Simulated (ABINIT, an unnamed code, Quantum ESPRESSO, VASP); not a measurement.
## RuAl (P1, 2 atoms in the cell) computed with different codes at matched settings

Self-consistent single point.

```yaml
crystal:
  lattice:
    - [2.99000, 0.00000, 0.00000]
    - [0.00000, 2.99000, 0.00000]
    - [0.00000, 0.00000, 2.99000]
  atoms:
    - { symbol: Al, position: [0.49754, 0.49206, 0.49458] }
    - { symbol: Ru, position: [0.00246, 0.00794, 0.00542] }
```

Shared settings, as the unnamed code writes them: kpoints.mp_grid.grid = 5 5 5; scf.occupations.method = gaussian; scf.occupations.width = 0.05 eV. Potentials and cutoffs stand in the table.

```
code                                                          model  pressure (GPa)  largest force (eV/Å)   cutoff
----------------  -------------------------------------------------  --------------  --------------------  -------
VASP                        PBE, VASP's PBE PAW potentials (set 64)            3.42                 0.472   300 eV
Quantum ESPRESSO  PBE, SSSP 1.1.2 efficiency (PBE) pseudopotentials            3.45                 0.465    60 Ry
ABINIT                                  PBE, PAW (JTH v2.0 PBE PAW)            3.90                 0.468    21 Ha
unnamed                                      PBE, default PAW files            3.72                 0.467  default
```

On the unnamed code's run: spin polarisation is off.

The spread over the programs that give each value: pressure within 0.48 GPa; largest force within 0.007 eV/Å.

The unnamed code's pressure is given at a fixed set of plane waves, as the other plane-wave codes print theirs; with its correction for the finite basis it is 3.79 GPa.

On the base mesh (7 7 7) the same programs gave: ABINIT pressure 3.24 GPa; the unnamed code pressure 3.07 GPa; Quantum ESPRESSO pressure 2.80 GPa; VASP pressure 2.74 GPa.

The values differ from the base mesh's, so the mesh still matters here: the table compares the programs at equal settings.

VASP's run is marked for a possible Pulay error in its stress at this cutoff; no cutoff test was made.

The starting cell has typed, rounded lattice constants, without a prior relaxation at this level. Its atoms were displaced at random from the sites of space group no. 221.

Left out of this page: GPAW, Elk and SIESTA (not drawn, or without a comparable value); CP2K (on another mesh).

Keys are those of the unnamed code.
